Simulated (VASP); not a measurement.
# Si in VASP: a series of runs

Si is run at these levels: PBE+D3(BJ); tasks: single point.

Program: VASP 6.6.1. These are calculated values, not measurements. Logs are shortened: lines on timing, memory, paths and dates and some standing lists are left out, and cuts for length are marked.

### 1 The cell of the first run

The cell holds a slab with vacuum, 4 atoms: a = 3.848 Å, b = 3.848 Å, c = 18.442 Å, α = 90.00°, β = 90.00°, γ = 120.00°.

### 2 Single point, PBE+D3(BJ)

Input file INCAR:

```
  PREC = Accurate
  ENCUT = 520
  EDIFF = 1E-6
  ISMEAR = 0
  SIGMA = 0.1
  LREAL = F
  LASPH = T
  NELM = 80
  ALGO = Normal
  ISIF = 2
  LWAVE = F
  LCHARG = F
  LDIPOL = T
  IDIPOL = 3
  DIPOL = 0.5 0.5 0.379
  GGA = PE
  IVDW = 12
  NBANDS = 16
```

Input file KPOINTS:

```
regular mesh
0
Gamma
  9 9 1
```

Input file POSCAR:

```
Si
1.0
    3.8475254748      0.0000000000      0.0000000000
   -1.9237627374      3.3320548028      0.0000000000
    0.0000000000      0.0000000000     18.4415958287
Si
4
Direct
    0.3333333333      0.6666666667      0.2695427207
    0.6666666667      0.3333333333      0.2440135898
    0.8888888889      0.1111111111      0.5130573252
    0.5555555556      0.4444444444      0.4875281943
```

Potentials or basis: VASP PAW PBE potentials, release 64 (Si).

Run with:

```
> cat potpaw_PBE.64/Si/POTCAR > POTCAR
> mpirun -np 1 vasp_std > vasp.out
```

OUTCAR:

```text
PREC = Accurate
   ENCUT = 520
   EDIFF = 1E-6
   ISMEAR = 0
   LREAL = F
   LASPH = T
   NELM = 80
   ISIF = 2
   GGA = PE
   IVDW = 12
 IVDW          = 12

 ion  position               nearest neighbor table
   1  0.333  0.667  0.270-   2 2.27   2 2.27   2 2.27
   2  0.667  0.333  0.244-   1 2.27   1 2.27   1 2.27
   3  0.889  0.111  0.513-   4 2.27   4 2.27   4 2.27
   4  0.556  0.444  0.488-   3 2.27   3 2.27   3 2.27

  LATTYP: Found a hexagonal cell.
 ALAT       =     3.8475254748
 C/A-ratio  =     4.7931055816

  Lattice vectors:

 A1 = (   3.8475254748,   0.0000000000,   0.0000000000)
 A2 = (  -1.9237627374,   3.3320548028,   0.0000000000)
 A3 = (   0.0000000000,   0.0000000000,  18.4415958287)

Analysis of symmetry for initial positions (statically):
=====================================================================
 Subroutine PRICEL returns:
 Original cell was already a primitive cell.

 Routine SETGRP: Setting up the symmetry group for a
 hexagonal supercell.

 Subroutine GETGRP returns: Found  2 space group operations
 (whereof  2 operations were pure point group operations)
 out of a pool of 24 trial point group operations.

The static configuration has the point symmetry C_1h.

Analysis of symmetry for dynamics (positions and initial velocities):
=====================================================================
 Subroutine PRICEL returns:
 Original cell was already a primitive cell.

 Routine SETGRP: Setting up the symmetry group for a
 hexagonal supercell.

 Subroutine GETGRP returns: Found  2 space group operations
 (whereof  2 operations were pure point group operations)
 out of a pool of 24 trial point group operations.

The dynamic configuration has the point symmetry C_1h.

 Subroutine INISYM returns: Found  2 space group operations
 (whereof  2 operations are pure point group operations),
 and found     1 'primitive' translations

----------------------------------------------------------------------------------------

                                     Primitive cell

  volume of cell :     236.4243

  direct lattice vectors                    reciprocal lattice vectors
     3.847525475  0.000000000  0.000000000     0.259907311  0.150057556  0.000000000
    -1.923762737  3.332054803  0.000000000     0.000000000  0.300115112  0.000000000
     0.000000000  0.000000000 18.441595829     0.000000000  0.000000000  0.054225242

  length of vectors
     3.847525475  3.847525475 18.441595829     0.300115112  0.300115112  0.054225242

  position of ions in fractional coordinates (direct lattice)
     0.333333333  0.666666667  0.269542721
     0.666666667  0.333333333  0.244013590
     0.888888889  0.111111111  0.513057325
     0.555555556  0.444444444  0.487528194

  ion indices of the primitive-cell ions
   primitive index   ion index
                 1           1
                 2           2
                 3           3
                 4           4

----------------------------------------------------------------------------------------

 KPOINTS: regular mesh

Automatic generation of k-mesh.
 Grid dimensions read from file:
 generate k-points for:    9    9    1

 Generating k-lattice:

  Cartesian coordinates                     Fractional coordinates (reciprocal lattice)
     0.028878590  0.016673062  0.000000000     0.111111111  0.000000000  0.000000000
     0.000000000  0.033346124  0.000000000     0.000000000  0.111111111  0.000000000
     0.000000000  0.000000000  0.054225242     0.000000000  0.000000000  1.000000000

  Length of vectors
     0.033346124  0.033346124  0.054225242

  Shift w.r.t. Gamma in fractional coordinates (k-lattice)
     0.000000000  0.000000000  0.000000000

 Subroutine IBZKPT returns following result:
 ===========================================

 Found     25 irreducible k-points:

 Following reciprocal coordinates:
            Coordinates               Weight
  0.000000  0.000000  0.000000      1.000000
  0.111111  0.000000  0.000000      4.000000
 -0.111111  0.111111  0.000000      2.000000
  0.222222  0.000000  0.000000      4.000000
 -0.222222  0.222222  0.000000      2.000000
  0.333333  0.000000  0.000000      4.000000
[... 16 lines left out ...]
 -0.222222 -0.444444  0.000000      4.000000
  0.444444  0.333333  0.000000      4.000000
   k-points           NKPTS =     25   k-points in BZ     NKDIM =     25   number of bands    NBANDS=     16
   number of dos      NEDOS =    301   number of ions     NIONS =      4
   total plane-waves  NPLWV = 126000
   dimension x,y,z NGX =    30 NGY =   30 NGZ =  140
   dimension x,y,z NGXF=    60 NGYF=   60 NGZF=  280
   ions per type =               4
   NGX,Y,Z   is equivalent  to a cutoff of  12.96, 12.96, 12.62 a.u.
   NGXF,Y,Z  is equivalent  to a cutoff of  25.93, 25.93, 25.24 a.u.
 SYSTEM =  unknown system
   PREC   = accura    normal or accurate (medium, high low for compatibility)
   ISTART =      0    job   : 0-new  1-cont  2-samecut
   ICHARG =      2    charge: 1-file 2-atom 10-const
   ISPIN  =      1    spin polarized calculation?
   LNONCOLLINEAR =      F non collinear calculations
   LSORBIT =      F    spin-orbit coupling
   LASPH  =      T    aspherical Exc in radial PAW
   ENCUT  =  520.0 eV  38.22 Ry    6.18 a.u.   7.15  7.15 34.29*2*pi/ulx,y,z
   NELM   =     80;   NELMIN=  2; NELMDL= -5     # of ELM steps
   EDIFF  = 0.1E-05   stopping-criterion for ELM
   LREAL  =      F    real-space projection
   EDIFFG = 0.1E-04   stopping-criterion for IOM
   NSW    =      0    number of steps for IOM
   IBRION =     -1    ionic relax: 0-MD 1-quasi-New 2-CG
   NFREE  =      0    steps in history (QN), initial steepest desc. (CG)
   ISIF   =      2    stress and relaxation
   ISYM   =      2    0-nonsym 1-usesym 2-fastsym
   POTIM  = 0.5000    time-step for ionic-motion
   TEBEG  =    0.0;   TEEND  =   0.0 temperature during run
   PSTRESS=    0.0 pullay stress
   NELECT =      16.0000    total number of electrons
   NUPDOWN=      -1.0000    fix difference up-down
   EMIN   =  10.00;   EMAX   =-10.00  energy-range for DOS
   EFERMI =   0.00;   METHOD = LEGACY
   ISMEAR =     0;   SIGMA  =   0.10  broadening in eV -4-tet -1-fermi 0-gaus
   EFERMI_NEDOS =   21; number of points for ismear=-14 and -15
   IALGO  =     38    algorithm
   IMIX   =      4    mixing-type and parameters
     AMIX     =   0.40;   BMIX     =  1.00
     AMIX_MAG =   1.60;   BMIX_MAG =  1.00
  volume/ion in A,a.u.               =      59.11       398.87
  Fermi-wavevector in a.u.,A,eV,Ry     =   0.667141  1.260713  6.055637  0.445077
  Thomas-Fermi vector in A             =   1.741657
   LORBIT       =      0    0 simple, 1 ext, 2 COOP (PROOUT), +10 PAW based schemes
   GGA     = PE    functional components
   LHFCALC =     F    Hartree Fock is set to
   AEXX    =    0.0000 exact exchange contribution
   IVDW    =    12    specifies the selected vdW correction
   LEPSILON=     F    determine dielectric tensor
   LRPA    =     F    only Hartree local field effects (RPA)
 non-spin polarized calculation
 Gauss-broadening in eV      SIGMA  =   0.10
  energy-cutoff  :      520.00
  volume of cell :      236.42
 maximum number of plane-waves:      6399
 NGX is ok and might be reduce to    30
   NGX = 15   NGY = 15   NGZ = 69

 number of electron      16.0000001 magnetization

 dipolmoment           0.000000      0.000000      0.003417 electrons x Angstroem

 Free energy of the ion-electron system (eV)
  ---------------------------------------------------
  ext. energy  EPLUGINS =         0.00000000
  ---------------------------------------------------
  free energy    TOTEN  =       -19.16766621 eV

  energy without entropy =      -19.16719798  energy(sigma->0) =      -19.16743209

 E-fermi :  -1.0133     XC(G=0):  -4.2339

 val. band max:       -1.1468466126   @ k =   0.3333   0.3333   0.0000
 cond. band min:      -0.8797533651   @ k =   0.3333   0.3333   0.0000
 fundamental gap:      0.2670932474
 Fermi energy:        -1.0132999152

 k-point     1 :       0.0000    0.0000    0.0000
  band No.  band energies     occupation
      1     -12.1523      2.00000
      2     -12.0575      2.00000
      3      -4.5961      2.00000
      4      -3.8049      2.00000
      5      -2.2109      2.00000
      6      -2.2065      2.00000
[... 8 lines left out ...]
     15       2.0707      0.00000
     16       2.5002      0.00000

 k-point     2 :       0.1111    0.0000    0.0000
  band No.  band energies     occupation
      1     -12.0066      2.00000
      2     -11.9122      2.00000
      3      -4.4868      2.00000
      4      -3.7607      2.00000
      5      -3.1716      2.00000
      6      -3.0958      2.00000
[... 8 lines left out ...]
     15       2.5787      0.00000
     16       2.6096      0.00000

 k-point     3 :      -0.1111    0.1111    0.0000
  band No.  band energies     occupation
      1     -12.0065      2.00000
      2     -11.9122      2.00000
      3      -4.4844      2.00000
      4      -3.7664      2.00000
      5      -3.1564      2.00000
      6      -3.1084      2.00000
[... 8 lines left out ...]
     15       2.5807      0.00000
     16       2.5886      0.00000

 k-point     4 :       0.2222    0.0000    0.0000
  band No.  band energies     occupation
      1     -11.5755      2.00000
      2     -11.4824      2.00000
      3      -5.0611      2.00000
      4      -4.9795      2.00000
      5      -3.9000      2.00000
      6      -3.1733      2.00000
[... 8 lines left out ...]
     15       3.8380      0.00000
     16       3.8890      0.00000
[... 324 lines left out ...]
 k-point    22 :       0.3333    0.2222    0.0000
  band No.  band energies     occupation
      1      -9.6539      2.00000
      2      -9.5730      2.00000
      3      -8.0860      2.00000
      4      -8.0411      2.00000
      5      -5.0776      2.00000
      6      -5.0309      2.00000
[... 8 lines left out ...]
     15       4.6630      0.00000
     16       5.1389      0.00000

 k-point    23 :      -0.2222   -0.4444    0.0000
  band No.  band energies     occupation
      1      -9.6526      2.00000
      2      -9.5739      2.00000
      3      -8.0980      2.00000
      4      -8.0295      2.00000
      5      -5.0817      2.00000
      6      -5.0269      2.00000
[... 8 lines left out ...]
     15       4.7005      0.00000
     16       5.0951      0.00000

 k-point    24 :       0.4444    0.3333    0.0000
  band No.  band energies     occupation
      1      -9.6465      2.00000
      2      -9.5799      2.00000
      3      -8.0975      2.00000
      4      -8.0301      2.00000
      5      -5.0847      2.00000
      6      -5.0240      2.00000
[... 8 lines left out ...]
     15       4.6898      0.00000
     16       5.1188      0.00000

 [... further k-points ...]

------------------------ aborting loop because EDIFF is reached ----------------------------------------

 vacuum level on the upper side and lower side of the slab       (xc-potential included)        -0.099        -0.144

 Edisp (eV)   -0.95983

 E8    (eV) :    -0.4071

  FORCE on cell =-STRESS in cart. coord.  units (eV):
  Direction    XX          YY          ZZ          XY          YZ          ZX
  --------------------------------------------------------------------------------------
  -------------------------------------------------------------------------------------
  Total      -0.13291    -0.15605    -0.84569    -0.02004    -0.00616     0.01067
  in kB      -0.90066    -1.05747    -5.73099    -0.13580    -0.04176     0.07233
  external pressure =       -2.56 kB  Pullay stress =        0.00 kB

 VOLUME and BASIS-vectors are now :
 -----------------------------------------------------------------------------
  energy-cutoff  :      520.00
  volume of cell :      236.42
      direct lattice vectors                 reciprocal lattice vectors
     3.847525475  0.000000000  0.000000000     0.259907311  0.150057556  0.000000000
    -1.923762737  3.332054803  0.000000000     0.000000000  0.300115112  0.000000000
     0.000000000  0.000000000 18.441595829     0.000000000  0.000000000  0.054225242

 POSITION                                       TOTAL-FORCE (eV/Angst)
 -----------------------------------------------------------------------------------
     -0.00000      2.22137      4.97080        -0.001110      0.000641      0.139316
      1.92376      1.11068      4.50000        -0.000914      0.000528      0.054791
      3.20627      0.37023      9.46160         0.004221     -0.002437     -0.034145
      1.28251      1.48091      8.99080        -0.002198      0.001269     -0.159962
 -----------------------------------------------------------------------------------
    total drift:                                0.000005     -0.000003      0.000046

  FREE ENERGIE OF THE ION-ELECTRON SYSTEM (eV)
  ---------------------------------------------------
  free  energy   TOTEN  =       -20.1274977314 eV

  energy  without entropy=      -20.1270295059  energy(sigma->0) =      -20.12726362

 vacuum level on the upper side and lower side of the slab         3.535         3.488
```

Wall time 3 min (1 thread of Intel Xeon Platinum 8259CL at 2.50GHz (Skylake/Cascade Lake), shared host); peak memory 0.36 GiB.

Results:

```yaml
Free_energy: -20.1275 eV
Largest_force: 0.160 eV/Å
Band_gap_on_the_k_mesh: 0.27 eV, direct
Dispersion_energy_per_atom: -0.240 eV
```

Forces in eV/Å, atoms in the order of the input:
```
Si  -0.001  0.001  0.139
Si  -0.001  0.001  0.055
Si   0.004 -0.002 -0.034
Si  -0.002  0.001 -0.160
```

(Continued in part 2 of 2.)
